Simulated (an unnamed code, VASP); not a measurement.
# InS: VASP beside the unnamed code, part 3 of 3

One calculation is typed for both programs; each brings its own data sets. How far apart do they land? The cell is taken from a series of runs on this material, whose earlier steps may have relaxed, scaled, displaced or heated it; both programs get it as it stands.

VASP 6.6.1 and the unnamed code.

So far: Set-up; the unnamed code: zone-centre phonons, PBEsol, pair 1; VASP: zone-centre phonons, PBEsol, pair 1.

## (4) Side by side

Known differences besides the potentials themselves: fixed occupations in the unnamed code, narrow Gaussian smearing in VASP; the unnamed code cuts the interaction across the vacuum, VASP repeats the sheet without a dipole correction; the cutoff is 420 eV in the unnamed code and 500 eV in VASP; the unnamed code makes its cores anew for this functional, VASP keeps those of its PBE data sets. Total energies have different zeros and are not compared.

The two programs side by side:

| quantity | unnamed code | VASP | difference |
| --- | --- | --- | --- |
| optical mode 1 (cm⁻¹) | 41.9 | 41.5 | +0.4 |
| optical mode 2 (cm⁻¹) | 42.5 | 42.1 | +0.4 |
| optical mode 3 (cm⁻¹) | 135.4 | 134.6 | +0.60 % |
| optical mode 4 (cm⁻¹) | 252.8 | 251.6 | +0.47 % |
| optical mode 5 (cm⁻¹) | 253.1 | 252.0 | +0.41 % |
| optical mode 6 (cm⁻¹) | 254.8 | 253.7 | +0.46 % |
| optical mode 7 (cm⁻¹) | 255.2 | 254.0 | +0.45 % |
| optical mode 8 (cm⁻¹) | 288.4 | 288.1 | +0.08 % |
| optical mode 9 (cm⁻¹) | 296.3 | 296.7 | -0.14 % |

Modes are paired by rising frequency, not by their patterns, so a pair may set unlike modes beside each other; they are those without the splitting of longitudinal modes. Where the cell holds vacuum, a pressure given here is an average over it and none of the material.

## (5) VASP: zone-centre phonons, PBEsol, pair 2

Second derivatives magnify differences that forces hide, and they need a tight electronic threshold.

Input file INCAR:

```
SYSTEM = InS
PREC = Accurate
ENCUT = 500
EDIFF = 1E-08
NELM = 120
ISMEAR = 0
SIGMA = 0.01
LREAL = .FALSE.
ALGO = Normal
GGA = PS
NBANDS = 25
LORBIT = 11
LWAVE = .FALSE.
LCHARG = .FALSE.
ISIF = 2
IBRION = 8
LASPH = .TRUE.
GGA_COMPAT = .FALSE.
EFERMI = MIDGAP
NELMDL = -8
KPAR = 2
```

Input file POSCAR:

```
InS
1.0
    3.8442011710      0.0000000000      0.0000000000
   -1.9221005855      3.2625923539      0.0000000000
    0.0000000000      0.0000000000     33.7000000000
In S
2 2
Direct
    0.3319992689      0.6639985377      0.3675847044
    0.3319992689      0.6639985377      0.2852342867
    0.6680007312      0.3360014623      0.4034908329
    0.6680007312      0.3360014623      0.2493281582
```

Input file KPOINTS:

```
Automatic mesh
0
Gamma
9 9 1
0 0 0
```

Potentials, in the order of the species: In_d and S (PBE family, release 64).

Started as:

```sh
mpirun -np 2 vasp_std
```

Numbers of over 12 decimals in the logs are rounded to 6 here.

What it wrote:

```text
[banner, memory and clock lines left out]
running    2 mpi-ranks, on    1 nodes
[...]
[... a notice as in an earlier step ...]

 LDA part: xc-table for (Slater+PW92), standard interpolation
 POSCAR, INCAR and KPOINTS ok, starting setup
[...]
entering main loop
       N       E                     dE             d eps       ncg     rms          rms(c)
DAV:   1     0.307866664081E+03    0.30787E+03   -0.14884E+04  1402   0.115E+03
DAV:   2     0.204980814200E+02   -0.28737E+03   -0.28266E+03  1517   0.292E+02
DAV:   3    -0.165631493114E+02   -0.37061E+02   -0.36849E+02  1737   0.129E+02
DAV:   4    -0.174916491262E+02   -0.92850E+00   -0.92719E+00  1578   0.263E+01
[...]
DAV:  30    -0.167861163781E+02   -0.56987E-07    0.16989E-11   950   0.941E-05    0.131E-04
DAV:  31    -0.167861163956E+02   -0.17502E-07    0.17122E-10   954   0.618E-05    0.455E-05
DAV:  32    -0.167861164013E+02   -0.56907E-08    0.25877E-10   876   0.675E-05
   1 F= -.16786116E+02 E0= -.16786116E+02  d E =0.000000E+00
[...]
RMM:  12    -0.102233796707E+00    0.13014E-08   -0.28682E-07  2477   0.530E-05    0.317E-05
RMM:  13    -0.102233782687E+00    0.14019E-07    0.21250E-08  2353   0.306E-05    0.230E-05
RMM:  14    -0.102233789446E+00   -0.67581E-08    0.37846E-08  2329   0.240E-05    0.143E-05
 first order change of Fermi-energy   0.58155E-01
 force on displaced ion       3 direction 2 :  -0.000  -6.008  -0.115
 Linear response progress:
  Degree of freedom:   6/  6
       N       E                     dE             d eps       ncg     rms          rms(c)
RMM:   1    -0.139966868435E+00   -0.13997E+00    0.28007E-02  2475   0.196E+00
RMM:   2    -0.136740513053E+00    0.32264E-02   -0.41184E-03  2009   0.653E-01    0.214E-01
RMM:   3    -0.136891607134E+00   -0.15109E-03   -0.15318E-03  2343   0.284E-01    0.696E-02
RMM:   4    -0.136927968804E+00   -0.36362E-04   -0.18414E-04  2349   0.830E-02    0.359E-02
[...]
RMM:  11    -0.136897974598E+00    0.49852E-08   -0.54217E-07  2353   0.278E-04    0.705E-04
RMM:  12    -0.136897876776E+00    0.97822E-07    0.69732E-08  2188   0.175E-04    0.579E-04
RMM:  13    -0.136898064009E+00   -0.18723E-06   -0.98352E-08  2104   0.358E-04    0.675E-04
 first order change of Fermi-energy  -0.80859E+00
 force on displaced ion       3 direction 3 :  -0.000  -0.132  -7.666
 Linear response finished
```

OUTCAR, selected parts (step 5):

```text
  Total        0.2744479      0.9677969     -0.0324341      0.0000000      0.0000000      0.0000000
  in kB        1.0403313      3.6685629     -0.1229459      0.0000000      0.0000000      0.0000000
  external PRESSURE =       1.5286494 kB  Pullay stress =       0.0000000 kB

 POSITION                                       TOTAL-FORCE (eV/Angst)
 -----------------------------------------------------------------------------------
      0.00000      2.16636     12.38760        -0.000000      0.000002     -0.005779
      0.00000      2.16636      9.61240        -0.000000      0.000002      0.005779
      1.92210      1.09624     13.59764         0.000000     -0.000002      0.004192
      1.92210      1.09624      8.40236         0.000000     -0.000002     -0.004192
 -----------------------------------------------------------------------------------
    total drift:                               -0.000001      0.000361     -0.000237

[... 1 part as in an earlier step ...]

[... 1 further part left out ...]
```

## (6) the unnamed code: zone-centre phonons, PBEsol, pair 2

The same cell, functional and mesh now go to the unnamed code, which takes its cutoff from its data sets.

The cell is taken from a series of runs on this material, whose earlier steps may have relaxed, scaled, displaced or heated it; both programs get it as it stands.

Input file input.yaml:

```yaml
crystal:
  lattice:
    - [3.844201171, 0.0, 0.0]
    - [-1.9221005855, 3.2625923539, 0.0]
    - [0.0, 0.0, 33.7]
  atoms:
    - { symbol: In, position: [0.3319992689, 0.6639985377, 0.3675847044] }
    - { symbol: In, position: [0.3319992689, 0.6639985377, 0.2852342867] }
    - { symbol: S, position: [0.6680007311, 0.3360014623, 0.4034908329] }
    - { symbol: S, position: [0.6680007311, 0.3360014623, 0.2493281582] }
  periodic: [true, true, false]
kpoints:
  mp_grid: { grid: [9, 9, 1] }
hamiltonian:
  xc: pbesol
  pseudopotentials: { kind: paw, paw: { folder: soft_1 }, xc_functional: pbe }
scf:
  occupations: { method: fixed }
output:
  eigenvalues: true
phonons:
  method: dfpt
```

Started as:

```sh
dft run input.yaml --threads 4 --pin off --max-ram 16384MiB --backend cpu --events-out ev --progress --plain --runs-dir out
```

What it wrote:

```text
[...]
Crystal: 4 atoms, lattice volume = 422.667 Å³
Basis set: ecut = 420 eV, 8281 PW (Γ), exchange–correlation on 54×54×480 points (8 copies of the dense FFT grid, shifted against one another)
Bands: 23, of which v1, the nominal top of the filled ones, is band 19 counted from 1 (18 counted from 0)
Symmetry: 4 space group operations
[...]
k-point 1: bands = [... 15 lower, -7.5320, -7.2554, -7.1731, -6.5094, -3.9123, -2.4847, -1.2734, -0.6075]
  k-point 2: bands = [... 15 lower, -8.2576, -7.6156, -7.4971, -6.4681, -3.3463, -2.9059, -1.1580, -1.1022]
  k-point 24: bands = [... 15 lower, -8.8546, -8.6218, -8.1066, -6.8048, -3.1850, -2.8696, -1.9602, -0.8350]
[...]
ASR residual: 1.811e-4 → 0.000e0 eV/Å²; symmetrization residual: 1.072e-5 eV/Å²
[...]
ASR residual per site (eV/Å²): 5.57e-5 5.36e-5 1.81e-4 1.78e-4
[...]
[key lines of the parts left out:]
SCF converged after 10 iterations
Free energy (F): -12822.792930 eV
Fermi energy:    -6.468094 eV
```

Elapsed: 97 s, on 4 threads of Arm Neoverse V1, shared host; peak memory 1.4 GiB.

## (7) Side by side

Compared:

| quantity | unnamed code | VASP | difference |
| --- | --- | --- | --- |
| optical mode 1 (cm⁻¹) | 41.9 | 40.8 | +1.2 |
| optical mode 2 (cm⁻¹) | 42.5 | 41.3 | +1.2 |
| optical mode 3 (cm⁻¹) | 135.4 | 134.5 | +0.66 % |
| optical mode 4 (cm⁻¹) | 252.7 | 251.6 | +0.45 % |
| optical mode 5 (cm⁻¹) | 253.1 | 252.0 | +0.46 % |
| optical mode 6 (cm⁻¹) | 254.8 | 253.6 | +0.48 % |
| optical mode 7 (cm⁻¹) | 255.2 | 253.9 | +0.53 % |
| optical mode 8 (cm⁻¹) | 288.4 | 288.1 | +0.09 % |
| optical mode 9 (cm⁻¹) | 296.3 | 296.6 | -0.11 % |

Modes are paired by rising frequency, not by their patterns, so a pair may set unlike modes beside each other; they are those without the splitting of longitudinal modes. Where the cell holds vacuum, a pressure given here is an average over it and none of the material.

## (8) Summary of results

| Item | Value |
| --- | --- |
| r.m.s. difference of the optical zone-centre modes, each program's sorted by frequency (zone-centre phonons, PBEsol, pair 1) | 0.84 cm⁻¹ |
| difference in optical mode 3 (zone-centre phonons, PBEsol, pair 1) | +0.6 % |
| r.m.s. difference of the optical zone-centre modes, each program's sorted by frequency (zone-centre phonons, PBEsol, pair 2) | 1.0 cm⁻¹ |
| difference in optical mode 3 (zone-centre phonons, PBEsol, pair 2) | +0.7 % |

What this shows: The r.m.s. difference of the optical zone-centre modes, each program's sorted by frequency is 0.84 cm⁻¹ (zone-centre phonons, PBEsol, pair 1). Among the rows given in per cent, the largest difference of the zone-centre phonons, PBEsol, pair 1 pair is in optical mode 3, +0.6 %. Among the rows given in per cent, the largest difference of the zone-centre phonons, PBEsol, pair 2 pair is in optical mode 3, +0.7 %. Such differences can come from data sets, numerical settings and the points named under the comparisons, not from the functional's error against experiment.

[Lines on the potential files, build, host, timing and source positions are cut from VASP's logs without a mark.]

[Logs are printed without paths, hosts, clocks, repeated set-up lines and the standing remarks that a program may print on its own settings, such as how far it seeks lower states.]

[Hosts, paths, dates, database ids (printed as entryN), source tags and the programs' standing remarks are cut or masked in the printed files.]

[VASP runs that did not converge can be left out without a line of their own.]
